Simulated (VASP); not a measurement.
Data:

```
CELL_PARAMETERS angstrom
      0.00000     3.35064     3.35064
      3.35064     0.00000     3.35064
      3.35064     3.35064     0.00000
ATOMIC_POSITIONS crystal
  K  0.00000 0.00000 0.00000
  Br 0.50000 0.50000 0.50000
```

Calculation: PBE GGA, VASP's PBE PAW potentials (set 64) (plane waves; VASP). Settings: 480 eV cut-off, 6×6×6 Γ-centred mesh, Gaussian smearing of 0.050 eV, potentials K_sv Br.

Each row applies one change to this cell, which was relaxed at other settings and keeps the small stress of the first row; at a fixed cut-off the stress holds a Pulay part, so it need not integrate to ΔE exactly. Stress is in GPa, positive when the cell is compressed; gaps are those on the k-mesh, and 0.00 means metallic.

```tsv
change	ΔE (meV/atom)	σxx	σyy	σzz	largest shear component, with its sign (GPa)	gap (eV)
none	0.0	0.05	0.05	0.05	0.00	4.31
uniaxial strain of -1.0 % along z	0.5	0.10	0.10	0.38	0.00	4.34
shear strain γ_xz = -3.0 %	0.6	0.05	0.04	0.05	0.16	4.28
uniaxial strain of -1.0 % along y	0.5	0.10	0.38	0.10	0.00	4.34
biaxial strain of -2.0 % in the xz plane	4.3	0.89	0.26	0.89	0.00	4.42
biaxial strain of +1.5 % in the yz plane	1.3	-0.10	-0.44	-0.44	0.00	4.24
isotropic strain of +1.0 %	0.9	-0.33	-0.33	-0.33	0.00	4.24
```

Failed runs are left out, and for metals the shear rows, which the mesh's noise covers.

The compound is KBr in the rock salt structure.
